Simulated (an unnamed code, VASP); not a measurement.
# AlN: VASP beside the unnamed code

Aim: how closely do two programs agree when they are given the same cell, functional and k mesh? Of the first pair: The structure shown is the start of the unnamed-code relaxation below; VASP solves that cell, so the two are compared at the walk's first step.

Calculated with the unnamed code; plane waves, with VASP 6.6.1 beside it; r2SCAN.

## 1. The structure

Symmetry: P6_3mc, No. 186, hexagonal system. Conventional cell: a = 3.175 Å, b = 3.175 Å, c = 4.969 Å, α = 90.00°, β = 90.00°, γ = 120.00°. Nearest to Al lie 4 N at 1.90 to 1.92 Å. Nearest to N lie 4 Al at 1.90 to 1.92 Å. Farther neighbours and most contacts between anions are not listed.

## 2. The unnamed code: relaxation, r2SCAN

The unnamed code runs on its default PAW (the set named soft_2) files.

The two programs are compared at the cell with which this relaxation starts, whose forces are those of its first step.

Input file input.yaml:

```yaml
crystal:
  lattice:
    - [3.175, 0.0, 0.0]
    - [-1.5875, 2.749630657, 0.0]
    - [0.0, 0.0, 4.9694792332]
  atoms:
    - { symbol: Al, position: [0.3333333333, 0.6666666667, 0.0] }
    - { symbol: "N", position: [0.3333333333, 0.6666666667, 0.382] }
    - { symbol: Al, position: [0.6666666667, 0.3333333333, 0.5] }
    - { symbol: "N", position: [0.6666666667, 0.3333333333, 0.882] }
kpoints:
  mp_grid: { grid: [8, 8, 6] }
scf:
  occupations: { method: fixed }
  max_iter: 120
hamiltonian:
  xc: r2scan
output: {}
relax:
  f_tol: 0.01
  max_steps: 40
  cell: { fix: [a, b, angles] }
```

Command:

```sh
$ dft run input.yaml --threads 4 --pin off --max-ram 16384MiB --backend cpu --events-out ev --progress --plain --runs-dir out
```

Numbers of over 12 decimals in the logs are rounded to 6 here.

The program printed:

```text
Engine: dft, aarch64-unknown-linux-gnu
Pseudopotentials: kind: paw
Pseudopotential: Al, paw, valence charge 3, recommended cutoff 500 eV (meta_gga), Al.paw
Pseudopotential: N, paw, valence charge 5, recommended cutoff 500 eV (meta_gga), N.paw
Functional definition: r2SCAN
  parameter k0 = 0.174
  parameter k1 = 0.065
  parameter a1 = 4.9479
  exchange = r2scan_x(k0 = k0, k1 = k1, a1 = a1)
  correlation = r2scan_c
Crystal: 4 atoms, lattice volume = 43.384 Å³
Basis set: ecut = 500 eV, 1093 PW (Γ), exchange–correlation on 96×96×160 points (64 copies of the dense FFT grid, shifted against one another)
Bands: 12, of which v1, the nominal top of the filled ones, is band 8 counted from 1 (7 counted from 0)
Symmetry: 12 space group operations
Space group: P63mc (ITA 186), of the structure as read, at distance tolerance 3.5e-5 Å
k-points: 40 of 384 (time reversal used)
Non-local potential: Al, projectors of the file, l = 0: 2, l = 1: 2, l = 2: 1
Non-local potential: N, projectors of the file, l = 0: 2, l = 1: 2, l = 2: 1
PAW form: soft (Blöchl's): semilocal exchange-correlation on the pseudo side does not see the compensation charge
PAW frozen core: Al, regenerated for the run's functional (the file was generated under x = pbe(κ = 0.804, μ = 0.219515), c = pbe(β = 0.066725))
PAW frozen core: N, regenerated for the run's functional (the file was generated under x = pbe(κ = 0.804, μ = 0.219515), c = pbe(β = 0.066725))
PAW one-centre angular grid: Al, 302 points (default); XC on 160 Gauss nodes
PAW one-centre angular grid: N, 302 points (default); XC on 160 Gauss nodes
Initial density: superposition of atomic densities (neutral atoms: chi_scale 0, normalization atom), corrected by the library's trained network
Initial wavefunctions: pseudopotential atomic-orbital guess
Functional: x = r2scan, c = r2scan; τ floored in thin density (d = 2e-4 eV/Å³)
SCF iter   1: F=—  HF=-1856.770566 eV  |F-HF|=—  |Δ(HF+E_count)|=         —  Δρ=6.58e-3  dr2=1.89e-2  dr2_τ=2.81e-1  ethr=1.77e-3  ⟨swp⟩=5.1  Hψ=2673  notcnv=0  defer=77
preconditioner: auto → none  [insulator: Δε(μ)=4.346 eV  Ē_g=13.886 eV  n_scr=8 (ndim 8)  ℏωp=22.6 eV  f_vac=0.000  ε∞_Penn≈3.6]
SCF iter   2: F=—  HF=-1856.904101 eV  |F-HF|=—  |Δ(HF+E_count)|=   1.34e-1  Δρ=4.49e-3  dr2=3.90e-3  dr2_τ=3.31e-4  ethr=1.18e-4  ⟨swp⟩=2.9  Hψ=1261  notcnv=0  defer=80
SCF iter   3: F=—  HF=-1856.903769 eV  |F-HF|=—  |Δ(HF+E_count)|=   3.32e-4  Δρ=8.09e-4  dr2=2.25e-4  dr2_τ=7.24e-5  ethr=2.44e-5  ⟨swp⟩=2.0  Hψ=560  notcnv=0  defer=80
SCF iter   4: F=—  HF=-1856.903739 eV  |F-HF|=—  |Δ(HF+E_count)|=   3.03e-5  Δρ=2.28e-4  dr2=2.49e-5  dr2_τ=1.38e-6  ethr=1.41e-6  ⟨swp⟩=2.0  Hψ=830  notcnv=0  defer=80
SCF iter   5: F=—  HF=-1856.903736 eV  |F-HF|=—  |Δ(HF+E_count)|=   3.46e-6  Δρ=2.98e-5  dr2=3.92e-7  dr2_τ=6.95e-8  ethr=1.55e-7  ⟨swp⟩=2.0  Hψ=736  notcnv=0  defer=6
SCF iter   6: F=-1856.903736 eV  HF=-1856.903736 eV  |F-HF|=3.22e-8  |Δ(HF+E_count)|=   1.31e-7  Δρ=1.33e-5  dr2=9.03e-8  dr2_τ=2.13e-9  ethr=6.25e-10  ⟨swp⟩=4.0  Hψ=1593  notcnv=0
SCF 1 converged in 6 iterations: F = -1856.903736 eV  dr2 = 9.03e-8
  greatest PAW one-centre occupation: 0.791 electrons in one spin orbital (limit 2), on the N atom at site 3 (counted from 0), in its partial waves of l = 0
relax step   1: F+E_penalty+E_count = -1856.90373568 eV  Δ(F+E_penalty+E_count) = +0.000e0 eV  max|allowed force component| = 1.998e-1 eV/Å  Δτ_max = 0.0000 Å  P = -8.203 GPa  Ω = 43.384 Å³  fix = [a, b, alpha, beta, gamma]  reactions: a -11.250, b -11.250 GPa  (6 SCF iters, dr2 threshold 1.00e-7 eV, accepted)
[...]
relax step   3: F+E_penalty+E_count = -1856.91229146 eV  Δ(F+E_penalty+E_count) = -2.484e-3 eV  max|allowed force component| = 2.329e-2 eV/Å  Δτ_max = 0.0072 Å  P = -6.537 GPa  Ω = 42.913 Å³  energy of the carried Pulay correction = +1.051e-4 eV  fix = [a, b, alpha, beta, gamma]  reactions: a -9.880, b -9.880 GPa  (5 SCF iters, dr2 threshold 4.00e-7 eV, accepted)
[...]
relax step   4: F+E_penalty+E_count = -1856.91233321 eV  Δ(F+E_penalty+E_count) = -4.175e-5 eV  max|allowed force component| = 3.079e-3 eV/Å  Δτ_max = 0.0010 Å  P = -6.579 GPa  Ω = 42.918 Å³  energy of the carried Pulay correction = +1.041e-4 eV  fix = [a, b, alpha, beta, gamma]  reactions: a -9.821, b -9.821 GPa  (4 SCF iters, dr2 threshold 5.69e-8 eV, accepted)
[...]
relax step   5: F+E_penalty+E_count = -1856.91233812 eV  Δ(F+E_penalty+E_count) = -4.913e-6 eV  max|allowed force component| = 1.511e-5 eV/Å  Δτ_max = 0.0000 Å  P = -6.541 GPa  Ω = 42.909 Å³  energy of the carried Pulay correction = +1.062e-4 eV  fix = [a, b, alpha, beta, gamma]  reactions: a -9.809, b -9.809 GPa  (3 SCF iters, dr2 threshold 2.34e-8 eV, accepted)
[...]
relax step   6: F+E_penalty+E_count = -1856.91223388 eV  Δ(F+E_penalty+E_count) = +1.042e-4 eV  max|allowed force component| = 1.393e-4 eV/Å  Δτ_max = 0.0000 Å  P = -6.539 GPa  Ω = 42.909 Å³  fix = [a, b, alpha, beta, gamma]  reactions: a -9.806, b -9.806 GPa  stress off target by 3.06e-3 GPa on what of the cell is left free  SCF on the basis re-selected at this cell (its energy is not comparable with the rows above)  (4 SCF iters)
basis re-selected at this cell: Δ(F+E_penalty+E_count) = +1.042e-4 eV, ΔP = +0.002 GPa vs the last step (what re-selecting the basis moved, of the pressure what is left beyond the Pulay correction that the steps carried, after the strain that the cell walked since its last selection, with what the two solves' SCF thresholds leave and, on support functions, any second-order correction that the steps lacked; it is no measure of the basis error at this ecutwfc). The dense FFT grid was sized anew with the basis: this SCF ran on 24×24×36 points, the steps before it on 24×24×40, so part of this shift can come from that change (see relax.cell in the input reference). [rest of the remark cut]
SCF converged after 4 iterations
Free energy (F): -1856.912234 eV
Harris-Foulkes:  -1856.912234 eV  (|F-HF|=3.27e-11)
Internal energy: -1856.912234 eV  (E = F + TS)
E sigma→0 (E₀):  -1856.912234 eV
Fermi energy:    6.811749 eV
--- Per-component energies (eV) ---
  E_band       = 19.190787
  E_kinetic    = 318.556632
  E_local      = -454.448958  (includes V_loc(G=0)·N_el)
  E_nonlocal   = 107.830701
  E_hartree    = 159.192501
  E_xc         = -196.973611
  E_vxc        = -237.390883  (∫ρ·V_xc dr)
  E_paw        = -1204.457543  (= ΣΔE_a)
  E_vpaw       = -46.534807  (= ΣTr[D̂ρ^β])
  E_aug_tail   = 0.000037  (compensation charges beyond the density's cutoff)
  E_vtau       = 12.793054  (kinetic-family band-sum trace: ∫τ·v_τ [+ j·A + Jᵃ·Aᵃ] dr)
  E_ewald      = -586.432647
  E_core_change = -0.179345  (= ΣΔE_core)
  E_smearing   = -0.000000  (= −TS)
  E_closure    = 0.000000  (closes the sum)
  Σ components = -1856.912234   (vs F -1856.912234, Δ=0.00e0)
--- Forces (eV/Å), atoms counted from 1 ---
  atom   1  Al     0.00000000    -0.00000000    -0.00034834
  atom   2  N     -0.00000000     0.00000000    -0.00006979
  atom   3  Al     0.00000000     0.00000000    -0.00034834
  atom   4  N      0.00000000    -0.00000000    -0.00006979
  max |Σ_I F_I| component: 8.36e-4 eV/Å
--- Stress (GPa, compression-positive) ---
       -9.806450       0.000000       0.000000
        0.000000      -9.806450       0.000000
        0.000000       0.000000      -0.003059
  P = ⅓ Tr σ = -6.5387 GPa (-65.387 kbar)
--- Relaxed structure (5 steps of the walk, 5 accepted, 1 SCFs on fresh bases) ---
  F+E_penalty+E_count = -1856.91223388 eV   max|allowed force component| = 1.393e-4 eV/Å   (the final SCF, on the basis selected at the relaxed cell)
  cell:  # Å, volume = 42.9087 Å³
    - [3.175000, 0, 0.0]
    - [-1.587500, 2.749631, 0.0]
    - [0.0, 0.0, 4.915044]
  atoms:
    - { symbol: Al, position: [0.333333, 0.666667, -0.00279975] }
    - { symbol: N, position: [0.333333, 0.666667, 0.384800] }
    - { symbol: Al, position: [0.666667, 0.333333, 0.497200] }
    - { symbol: N, position: [0.666667, 0.333333, 0.884800] }
```

Elapsed: 6.5 s, on 4 threads of Arm Neoverse V1, shared host; peak memory 0.44 GiB.

The column dr2 measures how far the density is from self-consistency, as an energy; F and HF (Harris–Foulkes) agree once it is small.

## 3. VASP: single point, r2SCAN, start cell, pair 1

The same cell, functional and mesh now go to VASP, with its own data sets.

Lines of VASP's logs that name or quote its potential files are left out.

Input file INCAR:

```
SYSTEM = AlN
PREC = Accurate
ENCUT = 580
EDIFF = 1E-06
NELM = 120
ISMEAR = 0
SIGMA = 0.01
LREAL = .FALSE.
ALGO = Normal
METAGGA = R2SCAN
LASPH = .TRUE.
NBANDS = 14
LORBIT = 11
LWAVE = .FALSE.
LCHARG = .FALSE.
ISIF = 2
GGA_COMPAT = .FALSE.
EFERMI = MIDGAP
LMIXTAU = .TRUE.
KPAR = 2
```

Input file POSCAR:

```
AlN
1.0
    3.1750000000      0.0000000000      0.0000000000
   -1.5875000000      2.7496310000      0.0000000000
    0.0000000000      0.0000000000      4.9694790000
Al N
2 2
Direct
    0.3333332727      0.6666665454      0.0000000000
    0.6666667273      0.3333334546      0.5000001006
    0.3333332727      0.6666665454      0.3820000044
    0.6666667273      0.3333334546      0.8820001050
```

Input file KPOINTS:

```
Automatic mesh
0
Gamma
8 8 6
0 0 0
```

Potentials, in the order of the species: Al and N (PBE family, release 64).

Command:

```sh
$ mpirun -np 2 vasp_std
```

The program printed:

```text
[banner, memory and clock lines left out]
running    2 mpi-ranks, on    1 nodes
 distrk:  each k-point on    1 cores,    2 groups
 distr:  one band on    1 cores,    1 groups

 POSCAR found type information on POSCAR AlN
 POSCAR found :  2 types and       4 ions
|                                                                             |
|               ----> ADVICE to this user running VASP <----                  |
|                                                                             |
|     You enforced a specific xc type in the INCAR file but a different       |
|     [... a line on the potential file left out ...]
|     I HOPE YOU KNOW WHAT YOU ARE DOING!                                     |
|                                                                             |

 LDA part: xc-table for (None), standard interpolation
 POSCAR, INCAR and KPOINTS ok, starting setup
 FFT: planning ... GRIDC
 FFT: planning ... GRID_SOFT
 FFT: planning ... GRID
 WAVECAR not read
 entering main loop
       N       E                     dE             d eps       ncg     rms          rms(c)
DAV:   1     0.410961270775E+02    0.41096E+02   -0.82376E+03  1120   0.116E+03
DAV:   2    -0.426615146177E+02   -0.83758E+02   -0.77224E+02  1648   0.226E+02
DAV:   3    -0.469426396041E+02   -0.42811E+01   -0.42635E+01  1438   0.528E+01
DAV:   4    -0.469757157233E+02   -0.33076E-01   -0.33069E-01  1330   0.525E+00
DAV:   5    -0.469761773518E+02   -0.46163E-03   -0.46161E-03  1432   0.625E-01    0.122E+01
DAV:   6    -0.389503885066E+02    0.80258E+01   -0.11665E+01  1396   0.253E+01    0.543E+00
DAV:   7    -0.378393201657E+02    0.11111E+01   -0.84287E-01  1168   0.831E+00    0.308E+00
DAV:   8    -0.401088843470E+02   -0.22696E+01   -0.11144E+00  1390   0.979E+00    0.222E+00
DAV:   9    -0.381843289683E+02    0.19246E+01   -0.78490E-01  1126   0.922E+00    0.507E-01
DAV:  10    -0.382064544430E+02   -0.22125E-01   -0.84966E-02  1252   0.309E+00    0.500E-01
DAV:  11    -0.382795049392E+02   -0.73050E-01   -0.13318E-02  1210   0.115E+00    0.425E-01
DAV:  12    -0.383695303444E+02   -0.90025E-01   -0.19462E-02  1120   0.149E+00    0.282E-01
DAV:  13    -0.383842828943E+02   -0.14753E-01   -0.14128E-02  1258   0.113E+00    0.780E-02
DAV:  14    -0.383855705802E+02   -0.12877E-02   -0.97100E-04  1252   0.392E-01    0.883E-02
DAV:  15    -0.383861824561E+02   -0.61188E-03   -0.58167E-04  1264   0.323E-01    0.670E-02
DAV:  16    -0.383863266964E+02   -0.14424E-03   -0.79059E-05  1312   0.118E-01    0.334E-02
DAV:  17    -0.383863742664E+02   -0.47570E-04   -0.45957E-05  1378   0.571E-02    0.164E-02
DAV:  18    -0.383863844223E+02   -0.10156E-04   -0.48320E-06  1240   0.286E-02    0.526E-03
DAV:  19    -0.383863834547E+02    0.96757E-06   -0.14599E-06   998   0.162E-02
   1 F= -.38386383E+02 E0= -.38386383E+02  d E =0.000000E+00
```

Hardware: 2 MPI ranks of Intel Xeon Platinum 8375C at 2.90GHz (Ice Lake), shared host.

(Continued in part 2 of 2.)

[Lines on the potential files, build, host, timing and source positions are cut from VASP's logs without a mark.]

[Logs are printed without paths, hosts, clocks, repeated set-up lines and the standing remarks that a program may print on its own settings, such as how far it seeks lower states.]

[Hosts, paths, dates, database ids (printed as entryN), source tags and the programs' standing remarks are cut or masked in the printed files.]

[VASP runs that did not converge can be left out without a line of their own.]
